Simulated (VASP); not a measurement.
Given:

```
GaAs
1.0
    4.04885     0.00000     0.00000
   -2.02442     3.50640     0.00000
    0.00000     0.00000     6.67317
Ga As
2 2
Direct
  0.33333   0.66667   0.99993
  0.66667   0.33333   0.49993
  0.33333   0.66667   0.37407
  0.66667   0.33333   0.87407
```

These are PBE GGA, VASP's PBE PAW potentials (set 64) (plane waves; VASP) values and carry that method's errors. Settings: 400 eV cut-off, 6×6×3 Γ-centred mesh, Gaussian smearing of 0.050 eV, potentials Ga_d As.

Problem. Predict the energy per atom (σ→0).

Solution. 
| Property | Value |
|---|---|
| energy per atom (σ→0) | -4.117 eV/atom |

Only differences to runs with the same potentials and settings are physical.

The structure comes from a computed database's GaAs entry (P6_3mc); how it stands against other phases isn't given here. It was relaxed first.
